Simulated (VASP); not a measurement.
Input of a VASP 6.6.1 run:

The input INCAR:

```
SYSTEM = Na2Se
  PREC = Accurate
  ENCUT = 520
  EDIFF = 1E-6
  ISMEAR = 0
  SIGMA = 0.1
  LREAL = .FALSE.
  LASPH = .TRUE.
  NELM = 100
  ALGO = Normal
  ISIF = 2
  LWAVE = .FALSE.
  LCHARG = .TRUE.
  LDIPOL = .TRUE.
  IDIPOL = 3
  DIPOL = 0.5 0.5 0.500
  GGA = PE
  LELF = .TRUE.
  LVHAR = .TRUE.
  LVACPOTAV = .TRUE.
  NBANDS = 17
```

KPOINTS

```
Automatic mesh
0
G
  3 3 1
  0 0 0
```

The input POSCAR:

```
Na2Se
1.0
    5.9767050000      0.0000000000      0.0000000000
   -2.9883530000      5.1759790000      0.0000000000
    0.0000000000      0.0000000000     15.0000000000
Na Se
2 1
Direct
    0.3333333300      0.6666666700      0.5074002200
    0.6666666700      0.3333333300      0.4925997800
    0.0000000000      0.0000000000      0.5000000000
```

Potentials or basis: VASP PAW PBE potentials, release 64 (Na_pv, Se).

Run with:

```sh
$ cat potpaw_PBE.64/Na_pv/POTCAR potpaw_PBE.64/Se/POTCAR > POTCAR
$ mpirun -np 1 vasp_std > vasp.out
```

Question: What does it give for the ionisation potential of the upper face?

Answer: 4.33 eV.

Question: Estimate the band gap on the k mesh.

Answer: 0.74 eV, indirect (least direct gap 0.92 eV).

Question: Estimate the largest force.

Answer: 0.007 eV/Å.

Forces on the atoms (eV/Å):
```
Na   0.000  0.000  0.007
Na   0.000  0.000 -0.007
Se   0.000  0.000  0.000
```

PBE gaps usually lie below the measured ones, often by a third to a half.

The PBE single point behind this (3 atoms in its input) took 49 s of wall time on one MPI rank of Intel Xeon Platinum 8488C (Sapphire Rapids). The host was shared with other jobs, which can slow a run.
